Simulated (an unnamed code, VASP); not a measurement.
# W2N: VASP beside the unnamed code

One calculation is typed for both programs; each brings its own data sets. How far apart do they land? The cell is taken from a series of runs on this material, whose earlier steps may have relaxed, scaled, displaced or heated it; both programs get it as it stands.

Program: the unnamed code. Level of theory: plane waves, with VASP 6.6.1 beside it; PBE. Results are calculated unless marked as measured.

## 1. Set-up

The cell holds 3 atoms: 1 N and 2 W. Its edges and angles: a = 2.780 Å, b = 2.821 Å, c = 29.624 Å, α = 90.0°, β = 90.0°, γ = 119.5°. Vacuum lies along c.

As a file:

```xyz
3
Lattice="2.7797 0.0000 0.0000 -1.3898 2.4554 0.0000 0.0000 0.0000 29.6237" Properties=species:S:1:pos:R:3
N     0.0000    0.0000   10.0000
W     0.0000    1.6250   11.4327
W     1.3898    0.8305    8.5673
```

## 2. VASP: zone-centre phonons, PBE

Second derivatives magnify differences that forces hide, and they need a tight electronic threshold.

Lines of VASP's logs that name or quote its potential files are left out.

Input file INCAR:

```
SYSTEM = W2N
PREC = Accurate
ENCUT = 600
EDIFF = 1E-08
NELM = 120
ISMEAR = 1
SIGMA = 0.2
LREAL = .FALSE.
ALGO = Normal
GGA = PE
NBANDS = 14
LASPH = .TRUE.
LORBIT = 11
LWAVE = .FALSE.
LCHARG = .FALSE.
ISIF = 2
IBRION = 8
GGA_COMPAT = .FALSE.
NELMDL = -8
KPAR = 2
```

Input file POSCAR:

```
W2N
1.0
    2.7796736243      0.0000000000      0.0000000000
   -1.3898368121      2.4554133323      0.0000000000
    0.0000000000      0.0000000000     29.6237063742
N W
1 2
Direct
    0.0000000000      0.0000000000      0.3375674831
    0.3308935808      0.6617871616      0.3859303942
    0.6691064192      0.3382128384      0.2892045720
```

Input file KPOINTS:

```
Automatic mesh
0
Gamma
18 18 1
0 0 0
```

The projector-augmented-wave data sets are N and W (PBE family, release 64).

On the command line:

```sh
$ mpirun -np 2 vasp_std
```

Numbers of over 12 decimals in the logs are rounded to 6 here.

The log of the run:

```text
[banner, memory and clock lines left out]
running    2 mpi-ranks, on    1 nodes
 distrk:  each k-point on    1 cores,    2 groups
 distr:  one band on    1 cores,    1 groups

 POSCAR found type information on POSCAR N W
 POSCAR found :  2 types and       3 ions
 LDA part: xc-table for (Slater+PW92), standard interpolation
 POSCAR, INCAR and KPOINTS ok, starting setup
 FFT: planning ... GRIDC
 FFT: planning ... GRID_SOFT
 FFT: planning ... GRID
 WAVECAR not read
 entering main loop
       N       E                     dE             d eps       ncg     rms          rms(c)
DAV:   1     0.127502283131E+03    0.12750E+03   -0.59403E+03  2548   0.956E+02
DAV:   2    -0.169125606183E+02   -0.14441E+03   -0.13646E+03  4492   0.196E+02
DAV:   3    -0.344833506347E+02   -0.17571E+02   -0.17110E+02  3554   0.834E+01
DAV:   4    -0.351212210235E+02   -0.63787E+00   -0.62420E+00  3628   0.182E+01
DAV:   5    -0.351408639079E+02   -0.19643E-01   -0.19593E-01  3590   0.269E+00
DAV:   6    -0.351417631329E+02   -0.89922E-03   -0.89892E-03  3980   0.477E-01
DAV:   7    -0.351417722048E+02   -0.90719E-05   -0.90704E-05  3670   0.456E-02
DAV:   8    -0.351417724595E+02   -0.25479E-06   -0.25487E-06  3896   0.536E-03    0.323E+01
DAV:   9    -0.319521013259E+02    0.31897E+01   -0.15017E+01  3714   0.278E+01    0.127E+01
DAV:  10    -0.315831847701E+02    0.36892E+00   -0.25148E+00  3470   0.129E+01    0.731E+00
DAV:  11    -0.314828210725E+02    0.10036E+00   -0.50549E-01  3636   0.584E+00    0.106E+00
DAV:  12    -0.314737113009E+02    0.91098E-02   -0.44982E-02  3262   0.163E+00    0.617E-01
DAV:  13    -0.314730016392E+02    0.70966E-03   -0.41225E-03  3524   0.465E-01    0.791E-02
DAV:  14    -0.314728784728E+02    0.12317E-03   -0.27104E-04  3350   0.139E-01    0.347E-02
[...]
DAV:  22    -0.314729621902E+02   -0.60943E-05   -0.27865E-07  2906   0.150E-03    0.249E-04
DAV:  23    -0.314729647248E+02   -0.25346E-05   -0.52616E-08  2524   0.662E-04    0.117E-04
DAV:  24    -0.314729663354E+02   -0.16106E-05   -0.46690E-08  2526   0.522E-04    0.727E-05
DAV:  25    -0.314729667401E+02   -0.40470E-06   -0.61683E-09  2282   0.253E-04    0.104E-04
DAV:  26    -0.314729669253E+02   -0.18525E-06   -0.24481E-09  1990   0.181E-04    0.882E-05
DAV:  27    -0.314729669712E+02   -0.45927E-07   -0.64181E-10  1652   0.972E-05    0.115E-05
DAV:  28    -0.314729669957E+02   -0.24445E-07   -0.27910E-10  1592   0.547E-05    0.500E-06
DAV:  29    -0.314729670046E+02   -0.89419E-08   -0.74570E-11  1478   0.313E-05
   1 F= -.31472967E+02 E0= -.31473430E+02  d E =0.138787E-02
 Linear response reoptimize wavefunctions to high precision
DAV:   1    -0.314729670061E+02   -0.14606E-08   -0.38322E-13  2012   0.167E-05
DAV:   2    -0.314729670061E+02   -0.63665E-11    0.24650E-11  1430   0.652E-06
 Linear response DOF=           6
 Linear response progress:
  Degree of freedom:   1/  6
       N       E                     dE             d eps       ncg     rms          rms(c)
RMM:   1    -0.224036039534E+00   -0.22404E+00    0.20109E-01  5718   0.317E+00
RMM:   2    -0.225302812238E+00   -0.12668E-02   -0.10004E-02  4127   0.682E-01    0.251E-01
RMM:   3    -0.226462239615E+00   -0.11594E-02   -0.13061E-03  4255   0.206E-01    0.137E-01
RMM:   4    -0.228125452678E+00   -0.16632E-02   -0.56125E-04  3920   0.153E-01    0.266E-02
RMM:   5    -0.228077812319E+00    0.47640E-04   -0.38809E-05  4598   0.405E-02    0.422E-03
RMM:   6    -0.228026169998E+00    0.51642E-04   -0.26864E-06  4570   0.864E-03    0.928E-04
RMM:   7    -0.228014865622E+00    0.11304E-04   -0.17320E-07  4691   0.180E-03    0.367E-04
RMM:   8    -0.228014702652E+00    0.16297E-06    0.15887E-07  4785   0.498E-04    0.922E-05
RMM:   9    -0.228014890018E+00   -0.18737E-06    0.60691E-08  4858   0.159E-04    0.245E-05
RMM:  10    -0.228014709356E+00    0.18066E-06    0.44353E-08  4848   0.704E-05    0.809E-06
RMM:  11    -0.228014775771E+00   -0.66415E-07   -0.22224E-08  4786   0.424E-05    0.239E-06
RMM:  12    -0.228014793554E+00   -0.17782E-07    0.53484E-09  5007   0.303E-05    0.786E-07
RMM:  13    -0.228014794931E+00   -0.13775E-08   -0.11382E-08  3832   0.265E-05    0.403E-07
 first order change of Fermi-energy  -0.13370E-02
 force on displaced ion       1 direction 1 :  -4.252   0.000   0.000
 Linear response progress:
  Degree of freedom:   2/  6
       N       E                     dE             d eps       ncg     rms          rms(c)
RMM:   1    -0.224786616855E+00   -0.22479E+00    0.20153E-01  5829   0.318E+00
RMM:   2    -0.225475836369E+00   -0.68922E-03   -0.99765E-03  4119   0.693E-01    0.255E-01
RMM:   3    -0.226606517223E+00   -0.11307E-02   -0.13559E-03  4249   0.211E-01    0.139E-01
RMM:   4    -0.228249878231E+00   -0.16434E-02   -0.58093E-04  3926   0.156E-01    0.310E-02
RMM:   5    -0.228289563802E+00   -0.39686E-04   -0.88527E-05  4429   0.529E-02    0.414E-02
RMM:   6    -0.228165822104E+00    0.12374E-03   -0.28673E-05  4231   0.295E-02    0.313E-03
RMM:   7    -0.228117706318E+00    0.48116E-04   -0.30149E-06  4456   0.773E-03    0.885E-04
RMM:   8    -0.228116290537E+00    0.14158E-05   -0.22585E-08  4763   0.184E-03    0.411E-04
RMM:   9    -0.228113180312E+00    0.31102E-05    0.14874E-08  4633   0.593E-04    0.145E-04
RMM:  10    -0.228113529914E+00   -0.34960E-06   -0.96900E-08  4994   0.209E-04    0.459E-05
[...]
first order change of Fermi-energy  -0.18107E-02
 force on displaced ion       1 direction 2 :  -0.000  -4.724   0.092
 Linear response progress:
  Degree of freedom:   3/  6
       N       E                     dE             d eps       ncg     rms          rms(c)
RMM:   1    -0.271344133377E+00   -0.27134E+00    0.30080E-01  5591   0.336E+00
RMM:   2    -0.272948753819E+00   -0.16046E-02   -0.91665E-03  4204   0.725E-01    0.643E-01
RMM:   3    -0.273694211492E+00   -0.74546E-03   -0.17842E-03  4267   0.250E-01    0.398E-01
RMM:   4    -0.279229092349E+00   -0.55349E-02   -0.28561E-03  4690   0.246E-01    0.279E-01
RMM:   5    -0.275445913473E+00    0.37832E-02   -0.17561E-03  4574   0.193E-01    0.341E-02
RMM:   6    -0.275158401882E+00    0.28751E-03   -0.10628E-04  4119   0.586E-02    0.714E-03
RMM:   7    -0.275111029634E+00    0.47372E-04   -0.11060E-05  4716   0.140E-02    0.297E-03
RMM:   8    -0.275094801901E+00    0.16228E-04   -0.15011E-06  4657   0.307E-03    0.972E-04
RMM:   9    -0.275091302111E+00    0.34998E-05   -0.36495E-07  4726   0.105E-03    0.255E-04
RMM:  10    -0.275092709088E+00   -0.14070E-05   -0.46427E-07  4466   0.565E-04    0.133E-04
RMM:  11    -0.275092504098E+00    0.20499E-06   -0.17730E-07  4484   0.519E-04    0.108E-04
RMM:  12    -0.275092558422E+00   -0.54324E-07   -0.26667E-09  4682   0.282E-04    0.462E-05
RMM:  13    -0.275092460533E+00    0.97889E-07   -0.18290E-08  4700   0.175E-04    0.226E-05
RMM:  14    -0.275092394164E+00    0.66369E-07   -0.26545E-08  4754   0.123E-04    0.197E-05
RMM:  15    -0.275092387081E+00    0.70826E-08   -0.49868E-08  4814   0.165E-04    0.139E-05
 first order change of Fermi-energy  -0.61593E-02
 force on displaced ion       1 direction 3 :   0.000   0.092 -17.880
 Linear response progress:
  Degree of freedom:   4/  6
       N       E                     dE             d eps       ncg     rms          rms(c)
RMM:   1    -0.110047356287E+00   -0.11005E+00   -0.99238E-02  7658   0.202E+00
RMM:   2    -0.107268648546E+00    0.27787E-02   -0.42414E-03  7061   0.424E-01    0.199E-01
RMM:   3    -0.106172044293E+00    0.10966E-02   -0.63775E-04  7514   0.135E-01    0.117E-01
RMM:   4    -0.105555365404E+00    0.61668E-03   -0.66204E-04  7445   0.155E-01    0.213E-02
RMM:   5    -0.105597250749E+00   -0.41885E-04   -0.60036E-05  8348   0.317E-02    0.298E-02
RMM:   6    -0.105565340850E+00    0.31910E-04   -0.17339E-05  7807   0.198E-02    0.211E-03
RMM:   7    -0.105566273820E+00   -0.93297E-06   -0.21335E-06  8515   0.463E-03    0.890E-04
RMM:   8    -0.105565476525E+00    0.79729E-06    0.92028E-08  8712   0.114E-03    0.455E-04
RMM:   9    -0.105564841596E+00    0.63493E-06    0.45752E-07  8454   0.531E-04    0.995E-05
RMM:  10    -0.105564703155E+00    0.13844E-06    0.44173E-08  9099   0.185E-04    0.379E-05
RMM:  11    -0.105564670107E+00    0.33048E-07   -0.52881E-08  8691   0.884E-05    0.100E-05
RMM:  12    -0.105564679539E+00   -0.94312E-08   -0.15241E-08  9193   0.463E-05    0.403E-06
 first order change of Fermi-energy   0.62968E-04
 force on displaced ion       2 direction 1 :  -3.906   0.015  -0.017
 Linear response progress:
  Degree of freedom:   5/  6
       N       E                     dE             d eps       ncg     rms          rms(c)
RMM:   1    -0.109770816626E+00   -0.10977E+00   -0.98694E-02  4285   0.201E+00
RMM:   2    -0.107019053410E+00    0.27518E-02   -0.43399E-03  3909   0.427E-01    0.197E-01
RMM:   3    -0.105983768139E+00    0.10353E-02   -0.62285E-04  4193   0.132E-01    0.117E-01
RMM:   4    -0.105385229942E+00    0.59854E-03   -0.61985E-04  4120   0.150E-01    0.191E-02
RMM:   5    -0.105426870196E+00   -0.41640E-04   -0.50936E-05  4622   0.291E-02    0.263E-02
RMM:   6    -0.105401231586E+00    0.25639E-04   -0.15448E-05  4356   0.183E-02    0.271E-03
RMM:   7    -0.105402674744E+00   -0.14432E-05   -0.13158E-06  4642   0.461E-03    0.916E-04
RMM:   8    -0.105402224891E+00    0.44985E-06   -0.93982E-08  4807   0.117E-03    0.571E-04
RMM:   9    -0.105401415949E+00    0.80894E-06   -0.58296E-08  4584   0.653E-04    0.125E-04
RMM:  10    -0.105401256730E+00    0.15922E-06    0.78166E-08  5023   0.192E-04    0.420E-05
RMM:  11    -0.105401175562E+00    0.81169E-07    0.52425E-09  4748   0.995E-05    0.877E-06
RMM:  12    -0.105401187176E+00   -0.11615E-07    0.62705E-09  5134   0.502E-05    0.422E-06
RMM:  13    -0.105401192317E+00   -0.51410E-08   -0.10301E-08  4603   0.389E-05    0.164E-06
 first order change of Fermi-energy   0.49578E-01
 force on displaced ion       2 direction 2 :  -0.000  -3.579   0.280
 Linear response progress:
  Degree of freedom:   6/  6
       N       E                     dE             d eps       ncg     rms          rms(c)
RMM:   1    -0.160971604041E+00   -0.16097E+00   -0.94896E-02  4446   0.198E+00
RMM:   2    -0.157593980951E+00    0.33776E-02   -0.52515E-03  3944   0.483E-01    0.512E-01
RMM:   3    -0.157559260626E+00    0.34720E-04   -0.57969E-04  4444   0.131E-01    0.302E-01
RMM:   4    -0.160750874794E+00   -0.31916E-02   -0.25205E-03  5136   0.226E-01    0.277E-01
RMM:   5    -0.157603960766E+00    0.31469E-02   -0.14956E-03  4940   0.170E-01    0.288E-02
RMM:   6    -0.157601276200E+00    0.26846E-05   -0.40879E-05  4515   0.364E-02    0.842E-03
RMM:   7    -0.157577073708E+00    0.24202E-04   -0.45882E-06  4601   0.131E-02    0.233E-03
RMM:   8    -0.157572839012E+00    0.42347E-05   -0.21258E-07  4691   0.356E-03    0.699E-04
RMM:   9    -0.157571457215E+00    0.13818E-05   -0.88749E-08  4759   0.104E-03    0.283E-04
RMM:  10    -0.157570195218E+00    0.12620E-05    0.27859E-07  4618   0.457E-04    0.813E-05
RMM:  11    -0.157570171960E+00    0.23257E-07    0.17111E-07  4797   0.212E-04    0.550E-05
RMM:  12    -0.157570313675E+00   -0.14172E-06    0.48186E-08  4503   0.171E-04    0.255E-05
RMM:  13    -0.157570638938E+00   -0.32526E-06    0.15239E-08  4667   0.160E-04    0.212E-05
RMM:  14    -0.157570682639E+00   -0.43702E-07    0.53703E-09  4743   0.766E-05    0.733E-06
RMM:  15    -0.157570716941E+00   -0.34301E-07    0.92315E-09  4694   0.594E-05    0.562E-06
RMM:  16    -0.157570754399E+00   -0.37458E-07    0.89450E-10  4685   0.573E-05    0.239E-06
RMM:  17    -0.157570771560E+00   -0.17161E-07   -0.13315E-08  4456   0.450E-05    0.174E-06
RMM:  18    -0.157570771819E+00   -0.25885E-09   -0.14649E-08  4398   0.289E-05    0.806E-07
 first order change of Fermi-energy  -0.53069E+00
 force on displaced ion       2 direction 3 :   0.000   0.256 -11.183
 Linear response finished
```

From OUTCAR (step 2):

```text
ion  position               nearest neighbor table
   1  0.000  0.000  0.338-   2 2.16   3 2.16   3 2.16   2 2.16   3 2.17   2 2.17
   2  0.331  0.662  0.386-   1 2.16   1 2.16   1 2.17   3 3.28   3 3.28   3 3.31
   3  0.669  0.338  0.289-   1 2.16   1 2.16   1 2.17   2 3.28   2 3.28   2 3.31

  LATTYP: Found a base centered orthorhombic cell.
 ALAT       =     2.7796736243
 B/A-ratio  =     1.7666918237
 C/A-ratio  =    10.6572606637

 Subroutine GETGRP returns: Found  4 space group operations
 (whereof  2 operations were pure point group operations)

The static configuration has the point symmetry C_1h.
 The point group associated with its full space group is C_2h.

 Found     91 irreducible k-points:

   k-points           NKPTS =     91   k-points in BZ     NKDIM =     91   number of bands    NBANDS=     14

   dimension x,y,z NGX =    24 NGY =   24 NGZ =  240
   dimension x,y,z NGXF=    48 NGYF=   48 NGZF=  480

   ENCUT  =  600.0 eV  44.10 Ry    6.64 a.u.   5.55  5.64 59.17*2*pi/ulx,y,z

   NELECT =      17.0000    total number of electrons

 k-points in reciprocal lattice and weights: Automatic mesh
   0.00000000  0.00000000  0.00000000       0.003
   0.05555556 -0.00000000  0.00000000       0.012
   0.11111111 -0.00000000  0.00000000       0.012
   0.16666667  0.00000000  0.00000000       0.012
   0.22222222  0.00000000  0.00000000       0.012
   0.27777778 -0.00000000  0.00000000       0.012
   0.33333333  0.00000000  0.00000000       0.012
   0.38888889  0.00000000  0.00000000       0.012
   0.44444444  0.00000000  0.00000000       0.012
[...]
0.11111111  0.44444444  0.00000000       0.006
   0.00000000  0.50000000  0.00000000       0.003

 average (electrostatic) potential at core
       1 -73.4264       2 -49.0680       3 -49.0680

  Total       -1.2929211     -2.2868285     -0.0964796     -0.0000000      0.0008729      0.0000000
  in kB      -10.2453026    -18.1211753     -0.7645189     -0.0000000      0.0069173      0.0000000
  external PRESSURE =      -9.7103323 kB  Pullay stress =       0.0000000 kB

  energy-cutoff  :      600.00
  volume of cell :      202.19
      direct lattice vectors                 reciprocal lattice vectors
     2.779673624  0.000000000  0.000000000     0.359754466  0.203631704  0.000000000
    -1.389836812  2.455413332  0.000000000     0.000000000  0.407263407  0.000000000
     0.000000000  0.000000000 29.623706374     0.000000000  0.000000000  0.033756748

 POSITION                                       TOTAL-FORCE (eV/Angst)
 -----------------------------------------------------------------------------------
      0.00000      0.00000     10.00000         0.000000      0.000000      0.000000
      0.00000      1.62496     11.43269         0.000000      0.000282     -0.021490
      1.38984      0.83045      8.56731        -0.000000     -0.000282      0.021490
 -----------------------------------------------------------------------------------
    total drift:                               -0.000000     -0.000000     -0.000004

 Eigenvectors and eigenvalues of the dynamical matrix
 ----------------------------------------------------

   1 f  =   17.999812 THz   113.096152 2PiTHz  600.409090 cm-1    74.441206 meV
             X         Y         Z           dx          dy          dz
      0.000000  0.000000 10.000000    -0.000000   -0.006790    0.981488
      0.000000  1.624961 11.432689     0.000000    0.000905   -0.135341
      1.389837  0.830452  8.567311     0.000000    0.000905   -0.135341

   2 f  =    9.252007 THz    58.132075 2PiTHz  308.613736 cm-1    38.263209 meV
             X         Y         Z           dx          dy          dz
      0.000000  0.000000 10.000000    -0.000000   -0.981406   -0.006564
      0.000000  1.624961 11.432689     0.000000    0.135634    0.001725
      1.389837  0.830452  8.567311     0.000000    0.135634    0.001725

   3 f  =    8.777360 THz    55.149781 2PiTHz  292.781222 cm-1    36.300229 meV
             X         Y         Z           dx          dy          dz
      0.000000  0.000000 10.000000    -0.981513    0.000000    0.000000
      0.000000  1.624961 11.432689     0.135338   -0.000000   -0.000000
      1.389837  0.830452  8.567311     0.135338   -0.000000   -0.000000

   4 f  =    4.231007 THz    26.584199 2PiTHz  141.131194 cm-1    17.498030 meV
             X         Y         Z           dx          dy          dz
      0.000000  0.000000 10.000000     0.000000    0.000000   -0.000000
      0.000000  1.624961 11.432689    -0.000000   -0.041195    0.705906
      1.389837  0.830452  8.567311     0.000000    0.041195   -0.705906

   5 f  =    2.749793 THz    17.277456 2PiTHz   91.723206 cm-1    11.372223 meV
             X         Y         Z           dx          dy          dz
      0.000000  0.000000 10.000000    -0.000000    0.000000    0.000000
      0.000000  1.624961 11.432689    -0.707107   -0.000000   -0.000000
      1.389837  0.830452  8.567311     0.707107    0.000000    0.000000

   6 f  =    2.515137 THz    15.803073 2PiTHz   83.895948 cm-1    10.401767 meV
             X         Y         Z           dx          dy          dz
      0.000000  0.000000 10.000000     0.000000    0.000000    0.000000
      0.000000  1.624961 11.432689    -0.000000    0.705906    0.041195
      1.389837  0.830452  8.567311     0.000000   -0.705906   -0.041195

   7 f/i=    0.001114 THz     0.006998 2PiTHz    0.037151 cm-1     0.004606 meV
             X         Y         Z           dx          dy          dz
      0.000000  0.000000 10.000000     0.191397   -0.000000    0.000000
      0.000000  1.624961 11.432689     0.694034   -0.000000    0.000000
      1.389837  0.830452  8.567311     0.694034   -0.000000    0.000000

   8 f/i=    0.001306 THz     0.008206 2PiTHz    0.043566 cm-1     0.005401 meV
             X         Y         Z           dx          dy          dz
      0.000000  0.000000 10.000000     0.000000    0.186032   -0.045548
      0.000000  1.624961 11.432689     0.000000    0.674039   -0.165316
      1.389837  0.830452  8.567311     0.000000    0.674039   -0.165316

   9 f/i=    0.011050 THz     0.069432 2PiTHz    0.368605 cm-1     0.045701 meV
             X         Y         Z           dx          dy          dz
      0.000000  0.000000 10.000000    -0.000000    0.046774    0.185915
      0.000000  1.624961 11.432689    -0.000000    0.165147    0.674055
      1.389837  0.830452  8.567311    -0.000000    0.165147    0.674055

 ELASTIC MODULI CONTR FROM IONIC RELAXATION (kBar)
 Direction    XX          YY          ZZ          XY          YZ          ZX
 --------------------------------------------------------------------------------
 XX        -310.5134   -293.4662   -357.8344     -0.0000     40.1478      0.0000
 YY        -293.4662   -402.3522   -395.3535     -0.0000    -27.0741     -0.0000
 ZZ        -357.8344   -395.3535   -438.5095     -0.0000     16.5320      0.0000
 XY          -0.0000     -0.0000     -0.0000     -1.0853     -0.0000     11.6950
 YZ          40.1478    -27.0741     16.5320     -0.0000    -39.0101     -0.0000
 ZX           0.0000     -0.0000      0.0000     11.6950     -0.0000   -126.0280
 --------------------------------------------------------------------------------
```

This run has no spin polarisation, so a moment on W, if there is one, isn't seen. Its electron count is odd, so without a moment it is a metal by construction. The data set W keeps the semicore shell frozen, which is cheaper and a little less accurate.

(Continued in part 2 of 2.)

[Lines on the potential files, build, host, timing and source positions are cut from VASP's logs without a mark.]

[Logs are printed without paths, hosts, clocks, repeated set-up lines and the standing remarks that a program may print on its own settings, such as how far it seeks lower states.]

[Hosts, paths, dates, database ids (printed as entryN), source tags and the programs' standing remarks are cut or masked in the printed files.]

[VASP runs that did not converge can be left out without a line of their own.]
